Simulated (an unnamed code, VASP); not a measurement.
# InGa2 in two plane-wave programs, part 2 of 2

Aim: how closely do two programs agree when they are given the same cell, functional and k mesh? The cell is generated by rule, not measured, and may not be a known phase. Of the first pair: The two relaxations start from unlike cells of this crystal (the structure described is the unnamed code's start), so only their ends are compared.

VASP 6.6.1 and the unnamed code.

So far: The structure; the unnamed code: relaxation of cell and atoms, PBEsol, pair 1; VASP: relaxation of cell and atoms, PBEsol, pair 1; Side by side.

## 5. VASP: relaxation of cell and atoms, PBEsol, pair 2

Level of this step: PBEsol; plane waves and PAW (In_d, Ga_d); invented cell (VASP).

The relaxed volume is the usual yardstick between codes: in a stiff, nearly cubic crystal its relative difference is about their pressure difference at one cell divided by the bulk modulus. Its start cell is another than that of the pair before, and may be another structure of the material.

File INCAR:

```
SYSTEM = InGa2
PREC = Accurate
ENCUT = 500
EDIFF = 1E-07
NELM = 120
ISMEAR = 1
SIGMA = 0.2
LREAL = .FALSE.
ALGO = Normal
GGA = PS
NBANDS = 25
LORBIT = 11
LWAVE = .FALSE.
LCHARG = .FALSE.
ISIF = 3
IBRION = 2
NSW = 80
EDIFFG = -0.005
LASPH = .TRUE.
GGA_COMPAT = .FALSE.
NELMIN = 4
KPAR = 2
```

File POSCAR:

```
InGa2
1.0
    4.7217200000      0.0000000000      0.0000000000
   -2.3608600000      4.0891300000      0.0000000000
    0.0000000000      0.0000000000      3.2168340000
In Ga
1 2
Direct
    0.0000000000      0.0000000000      0.0000000000
    0.3333333333      0.6666666667      0.5000000000
    0.6666666667      0.3333333333      0.5000000000
```

File KPOINTS:

```
Automatic mesh
0
Gamma
12 12 12
0 0 0
```

The projector-augmented-wave data sets are In_d and Ga_d (PBE family, release 64).

Launch:

```bash
> mpirun -np 2 vasp_std
```

Numbers of over 12 decimals in the logs are rounded to 6 here.

The program printed:

```text
[banner, memory and clock lines left out]
running    2 mpi-ranks, on    1 nodes
[...]
[... a notice as in an earlier step ...]

 LDA part: xc-table for (Slater+PW92), standard interpolation
 POSCAR, INCAR and KPOINTS ok, starting setup
[...]
entering main loop
       N       E                     dE             d eps       ncg     rms          rms(c)
DAV:   1     0.261009882384E+03    0.26101E+03   -0.18865E+04  6794   0.257E+03
DAV:   2     0.157007280794E+02   -0.24531E+03   -0.24204E+03  6900   0.466E+02
DAV:   3    -0.896959105978E+01   -0.24670E+02   -0.24471E+02  7550   0.145E+02
DAV:   4    -0.964823761168E+01   -0.67865E+00   -0.67743E+00  8082   0.258E+01
[...]
DAV:  11    -0.952366809619E+01    0.62714E-06   -0.75101E-06  8959   0.446E-02    0.290E-03
DAV:  12    -0.952366794764E+01    0.14856E-06   -0.10278E-06  8777   0.962E-03    0.204E-03
DAV:  13    -0.952366795978E+01   -0.12145E-07   -0.40071E-08  4166   0.254E-03
   1 F= -.95236680E+01 E0= -.95238785E+01  d E =-.952367E+01
[...]
N       E                     dE             d eps       ncg     rms          rms(c)
DAV:   1    -0.952385308747E+01   -0.18514E-03   -0.33488E-03  8198   0.844E-01    0.795E-02
DAV:   2    -0.952371055697E+01    0.14253E-03   -0.36537E-04  8587   0.309E-01    0.346E-02
DAV:   3    -0.952367814011E+01    0.32417E-04   -0.64190E-05  8907   0.140E-01    0.979E-03
DAV:   4    -0.952367468384E+01    0.34563E-05   -0.63679E-06  8609   0.319E-02    0.388E-03
DAV:   5    -0.952367396618E+01    0.71765E-06   -0.10251E-06  8684   0.126E-02    0.120E-03
DAV:   6    -0.952367396151E+01    0.46766E-08   -0.99856E-08  3666   0.507E-03
   2 F= -.95236740E+01 E0= -.95238721E+01  d E =-.600173E-05
 trial-energy change:   -0.000006  1 .order   -0.000005   -0.000011    0.000002
 step:   0.9079(harm=  0.8643)  dis= 0.00000  next Energy=    -9.523674 (dE=-0.608E-05)
 reached required accuracy - stopping structural energy minimisation
```

Parts of OUTCAR (step 5):

```text
  Total       -0.0029420     -0.0029420     -0.0131980      0.0000000      0.0000000      0.0000000
  in kB       -0.0758466     -0.0758466     -0.3402469      0.0000000      0.0000000      0.0000000
  external PRESSURE =      -0.1639800 kB  Pullay stress =       0.0000000 kB

 POSITION                                       TOTAL-FORCE (eV/Angst)
 -----------------------------------------------------------------------------------
      0.00000      0.00000      3.21684        -0.000000      0.000000     -0.000000
     -0.00000      2.72692      1.60842        -0.000000      0.000000      0.000000
      2.36158      1.36346      1.60842         0.000000     -0.000000     -0.000000
 -----------------------------------------------------------------------------------
    total drift:                                0.000000      0.000000     -0.000000

  FREE ENERGIE OF THE ION-ELECTRON SYSTEM (eV)
  ---------------------------------------------------
  free  energy   TOTEN  =        -9.5236739615 eV

  energy  without entropy=       -9.5242684535  energy(sigma->0) =       -9.52387213

[... 1 part as in an earlier step ...]

[... 3 further parts left out ...]
[key lines of the parts left out:]
E-fermi :   6.4850
```

## 6. The unnamed code: relaxation of cell and atoms, PBEsol, pair 2

The same cell, functional, mesh and smearing now go to the unnamed code, which takes its cutoff from its data sets.

The cell is taken from a series of runs on this material, whose earlier steps may have relaxed, scaled, displaced or heated it; both programs get it as it stands.

File input.yaml:

```yaml
crystal:
  lattice:
    - [4.7217204909, 0.0, 0.0]
    - [-2.3608602454, 4.0891298947, 0.0]
    - [0.0, 0.0, 3.2168335663]
  atoms:
    - { symbol: In, position: [0.0, 0.0, 0.0] }
    - { symbol: Ga, position: [0.3333333333, 0.6666666667, 0.5] }
    - { symbol: Ga, position: [0.6666666667, 0.3333333333, 0.5] }
kpoints:
  mp_grid: { grid: [12, 12, 12] }
hamiltonian:
  xc: pbesol
scf:
  occupations: { method: methfessel_paxton, width: 0.2 }
output:
  forces: true
  stress: true
  eigenvalues: true
relax:
  adjacent_minimum: "off"
  f_tol: 0.001
  max_steps: 60
  cell: { stress_tol: 0.01 }
```

Launch:

```bash
> dft run input.yaml --threads 8 --pin off --max-ram 14336MiB --backend cpu --events-out ev --progress --plain --runs-dir out
```

The program printed:

```text
[...]
Crystal: 3 atoms, lattice volume = 62.110 Å³
Basis set: ecut = 420 eV, 1217 PW (Γ), exchange–correlation on 64×64×48 points (8 copies of the dense FFT grid, shifted against one another)
Bands: 24, of which v1, the nominal top of the filled ones, is band 20 counted from 1 (19 counted from 0)
Symmetry: 24 space group operations
[...]
k-points: 133 of 1728
[...]
--- Relaxed structure (2 steps of the walk, 2 accepted, 1 SCFs on fresh bases) ---
[...]
cell:  # Å, volume = 62.1158 Å³
    - [4.722585, -2.8872879179250695e-11, 0.0]
    - [-2.361292, 4.089878, 0.0]
    - [0.0, 0.0, 3.215970]
  atoms:
    - { symbol: In, position: [0, 0, 0.0] }
    - { symbol: Ga, position: [0.333333, 0.666667, 0.500000] }
    - { symbol: Ga, position: [0.666667, 0.333333, 0.500000] }
[key lines of the parts left out:]
SCF converged after 6 iterations
Free energy (F): -13011.647519 eV
Fermi energy:    10.174176 eV
P = ⅓ Tr σ = 0.0031 GPa (0.031 kbar)
```

The job ended after 5.5 s (8 threads of AMD EPYC 7R13 (Zen 3), shared host; peak memory 0.6 GiB).

## 7. Side by side

Both answers:

| quantity | unnamed code | VASP | difference |
| --- | --- | --- | --- |
| volume (Å³) | 62.12 | 62.15 | -0.05 % |
| edge a after relaxation, in the typed setting (Å) | 4.723 | 4.723 | -0.01 % |
| edge c after relaxation, in the typed setting (Å) | 3.216 | 3.217 | -0.02 % |

## 8. The unnamed code: relaxation of cell and atoms, PBEsol, pair 3

The relaxed volume is the usual yardstick between codes: in a stiff, nearly cubic crystal its relative difference is about their pressure difference at one cell divided by the bulk modulus. Its start cell is another than that of the pair before, and may be another structure of the material.

The two relaxations start from unlike cells of this crystal, so only their ends are compared.

input.yaml, the sections that differ from step 6:

```yaml
crystal:
  lattice:
    - [4.3652387767, 0.0, 0.0]
    - [-2.1826193883, 3.7804076742, 0.0]
    - [0.0, 0.0, 3.8476082347]
  atoms:
    - { symbol: In, position: [0.0, 0.0, 0.0] }
    - { symbol: Ga, position: [0.3333333333, 0.6666666667, 0.5] }
    - { symbol: Ga, position: [0.6666666667, 0.3333333333, 0.5] }
scf:
  occupations: { method: gaussian, width: 0.1 }
relax:
  adjacent_minimum: "off"
  f_tol: 0.005
  max_steps: 80
  cell: { stress_tol: 0.05 }
# kpoints, hamiltonian, output: as in step 6
```

The program printed:

```text
[...]
Crystal: 3 atoms, lattice volume = 63.495 Å³
Basis set: ecut = 420 eV, 1243 PW (Γ), exchange–correlation on 60×60×54 points (8 copies of the dense FFT grid, shifted against one another)
Bands: 24, of which v1, the nominal top of the filled ones, is band 20 counted from 1 (19 counted from 0)
Symmetry: 24 space group operations
[...]
k-points: 133 of 1728
[...]
--- Relaxed structure (15 steps of the walk, 14 accepted, 2 SCFs on fresh bases) ---
[...]
cell:  # Å, volume = 62.1097 Å³
    - [4.721720, -3.122506092295063e-11, 0.0]
    - [-2.360860, 4.089130, 0.0]
    - [0.0, 0.0, 3.216834]
  atoms:
    - { symbol: In, position: [0, 0, 0.0] }
    - { symbol: Ga, position: [0.333333, 0.666667, 0.5] }
    - { symbol: Ga, position: [0.666667, 0.333333, 0.5] }
[key lines of the parts left out:]
SCF converged after 6 iterations
Free energy (F): -13011.650107 eV
Fermi energy:    10.178985 eV
P = ⅓ Tr σ = 0.0084 GPa (0.084 kbar)
```

The job ended after 32 s (8 threads of AMD EPYC 7R13 (Zen 3), shared host; peak memory 0.61 GiB).

## 9. VASP: relaxation of cell and atoms, PBEsol, pair 3

Its own start cell and the same functional, mesh and smearing now go to VASP, with its own data sets.

INCAR: that of step 5 with these lines changed.

```diff
@@ -5,4 +5,4 @@
 NELM = 120
-ISMEAR = 1
-SIGMA = 0.2
+ISMEAR = 0
+SIGMA = 0.1
 LREAL = .FALSE.
```

File POSCAR:

```
InGa2
1.0
    4.3821473765      0.0000000022      0.0000000000
   -2.1910731844      3.7950510840      0.0000000000
    0.0000000000      0.0000000000      3.8579150690
In Ga
1 2
Direct
    0.0000000000      0.0000000000      0.0000000000
    0.3333333333      0.6666666667      0.5000000000
    0.6666666667      0.3333333333      0.5000000000
```

KPOINTS is that of step 5.

Launch:

```bash
> mpirun -np 2 vasp_std
```

The program printed:

```text
[... set-up lines as in an earlier step ...]
 entering main loop
       N       E                     dE             d eps       ncg     rms          rms(c)
DAV:   1     0.263029098659E+03    0.26303E+03   -0.18955E+04  6730   0.258E+03
DAV:   2     0.161446211298E+02   -0.24688E+03   -0.24355E+03  6891   0.465E+02
DAV:   3    -0.897115163418E+01   -0.25116E+02   -0.24936E+02  7756   0.146E+02
DAV:   4    -0.965027256985E+01   -0.67912E+00   -0.67819E+00  7970   0.259E+01
[...]
DAV:  11    -0.947897977525E+01   -0.14833E-06   -0.14493E-05  8033   0.507E-02    0.295E-03
DAV:  12    -0.947897922077E+01    0.55448E-06   -0.18665E-06  8879   0.219E-02    0.953E-04
DAV:  13    -0.947897920557E+01    0.15201E-07   -0.20155E-07  5162   0.472E-03
   1 F= -.94789792E+01 E0= -.94755532E+01  d E =-.947898E+01
[... from here on, the cycles between the ionic steps are left out ...]
   2 F= -.94789851E+01 E0= -.94755538E+01  d E =-.591136E-05
   3 F= -.94789866E+01 E0= -.94755528E+01  d E =-.743724E-05
  19 F= -.95249362E+01 E0= -.95221557E+01  d E =-.501830E-04
  20 F= -.95249401E+01 E0= -.95221566E+01  d E =-.540698E-04
  21 F= -.95236759E+01 E0= -.95207915E+01  d E =0.121013E-02
  22 F= -.95249401E+01 E0= -.95221486E+01  d E =-.540432E-04
  23 F= -.95249420E+01 E0= -.95221538E+01  d E =-.559507E-04
  24 F= -.95249415E+01 E0= -.95221519E+01  d E =-.554371E-04
  25 F= -.95249419E+01 E0= -.95221532E+01  d E =-.558402E-04
  26 F= -.95247084E+01 E0= -.95220602E+01  d E =0.233509E-03
  27 F= -.95249659E+01 E0= -.95222041E+01  d E =-.240332E-04
  28 F= -.95249651E+01 E0= -.95221994E+01  d E =-.232182E-04
[...]
reached required accuracy - stopping structural energy minimisation
```

Parts of OUTCAR (step 9):

```text
  Total        0.0001651      0.0001651      0.0078164      0.0000000     -0.0000000      0.0000000
  in kB        0.0042602      0.0042602      0.2016719      0.0000000     -0.0000000      0.0000000
  external PRESSURE =       0.0700641 kB  Pullay stress =       0.0000000 kB

 POSITION                                       TOTAL-FORCE (eV/Angst)
 -----------------------------------------------------------------------------------
      0.00000      0.00000      0.00000        -0.000000     -0.000000     -0.000000
      0.00000      2.72525      1.60907         0.000000     -0.000000     -0.000000
      2.36014      1.36263      1.60907        -0.000000      0.000000      0.000000
 -----------------------------------------------------------------------------------
    total drift:                               -0.000000      0.000000      0.000000

  FREE ENERGIE OF THE ION-ELECTRON SYSTEM (eV)
  ---------------------------------------------------
  free  energy   TOTEN  =        -9.5249650972 eV

  energy  without entropy=       -9.5194337173  energy(sigma->0) =       -9.52219941

[... 2 parts as in an earlier step ...]

[... 2 further parts left out ...]
[key lines of the parts left out:]
E-fermi :   6.4975
```

## 10. Comparison

Compared:

```csv
quantity,unnamed code,VASP,difference
volume (Å³),62.11,62.10,+0.02 %
"edge a after relaxation, in the typed setting (Å)",4.722,4.720,+0.03 %
"edge c after relaxation, in the typed setting (Å)",3.217,3.218,-0.04 %
```

## 11. Outcome

- difference in edge c after relaxation, in the typed setting (relaxation of cell and atoms, PBEsol, pair 1): 5.0 %
- difference in volume (relaxation of cell and atoms, PBEsol, pair 2): -0.051 %
- difference in edge c after relaxation, in the typed setting (relaxation of cell and atoms, PBEsol, pair 3): -0.040 %

The difference in edge c after relaxation, in the typed setting is 5.0 % (relaxation of cell and atoms, PBEsol, pair 1), beyond the 1.2 % picked in this series as the mark of a large difference, as far as the stopping tolerances let one tell. The two walks of the relaxation of cell and atoms, PBEsol, pair 1 pair probably ended in different structures or states, so their differences don't measure the programs' agreement. How closely two codes agree says nothing of how well the functional describes the real material.

[Lines on the potential files, build, host, timing and source positions are cut from VASP's logs without a mark.]

[Logs are printed without paths, hosts, clocks, repeated set-up lines and the standing remarks that a program may print on its own settings, such as how far it seeks lower states.]

[Hosts, paths, dates, database ids (printed as entryN), source tags and the programs' standing remarks are cut or masked in the printed files.]

[VASP runs that did not converge can be left out without a line of their own.]
